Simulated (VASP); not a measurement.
Data:

```
AuCu3
1.0
    3.79532     0.00000     0.00000
    0.00000     3.79532     0.00000
    0.00000     0.00000     3.79532
Cu Au
3 1
Direct
  0.00000   0.50000   0.50000
  0.50000   0.00000   0.50000
  0.50000   0.50000   0.00000
  0.00000   0.00000   0.00000
```

The numbers are results of PBE GGA with D3 dispersion (zero damping), VASP's PBE PAW potentials (set 64) (plane waves; VASP), not measurements. Numerical set-up: 520 eV cut-off, 8×8×8 Γ-centred mesh, first-order Methfessel-Paxton smearing of 0.10 eV, potentials Cu Au.

Q: Give the stress tensor in GPa (positive for a compressed cell).

A: 
```
-7.74   0.00   0.00
 0.00  -7.74   0.00
 0.00   0.00  -7.74
```
The pressure is its mean diagonal, -7.74 GPa.

The compound is Cu3Au in the L1_2 structure. This cell is one point of a volume scan, at 1.06 of the reference volume.
